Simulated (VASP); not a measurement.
OSZICAR of a VASP run on TlBr (space group Pm-3m):

### OSZICAR
```
       N       E                     dE             d eps       ncg     rms          rms(c)
DAV:   1     0.892412501332E+02    0.89241E+02   -0.85214E+03   584   0.985E+02
DAV:   2    -0.208688822999E+01   -0.91328E+02   -0.88674E+02   698   0.224E+02
DAV:   3    -0.582821791312E+01   -0.37413E+01   -0.37353E+01   626   0.411E+01
DAV:   4    -0.584801859794E+01   -0.19801E-01   -0.19800E-01   650   0.376E+00
DAV:   5    -0.584821612859E+01   -0.19753E-03   -0.19753E-03   674   0.361E-01    0.257E+00
RMM:   6    -0.557494599240E+01    0.27327E+00   -0.32117E-01   560   0.257E+00    0.149E+00
RMM:   7    -0.554667962876E+01    0.28266E-01   -0.14289E-01   560   0.155E+00    0.865E-01
RMM:   8    -0.554858598760E+01   -0.19064E-02   -0.28394E-02   560   0.116E+00    0.319E-01
RMM:   9    -0.554557751122E+01    0.30085E-02   -0.44731E-03   560   0.392E-01    0.141E-01
RMM:  10    -0.554557377520E+01    0.37360E-05   -0.89913E-04   560   0.163E-01    0.266E-02
RMM:  11    -0.554560366077E+01   -0.29886E-04   -0.21520E-04   489   0.738E-02    0.236E-02
RMM:  12    -0.554560160376E+01    0.20570E-05   -0.22769E-05   400   0.307E-02
   1 F= -.55456016E+01 E0= -.55456016E+01  d E =-.554560E+01
```

Which electronic solver shows in the log?

It is blocked Davidson (ALGO = Normal, or the opening steps of other solvers) and then RMM-DIIS (ALGO = Fast or VeryFast). The INCAR had ALGO = Fast.

Can the final energy be trusted as converged?

Self-consistency was reached. It stopped with EDIFF = 1E-5, NELM = 100, NSW = 20 and EDIFFG = -0.03 after 1 ionic step (PBE GGA, plane waves, VASP's PBE PAW potentials (set 64)).

The structure comes from a computed database's TlBr entry (Pm-3m); how it stands against other phases isn't given here. It was relaxed first.
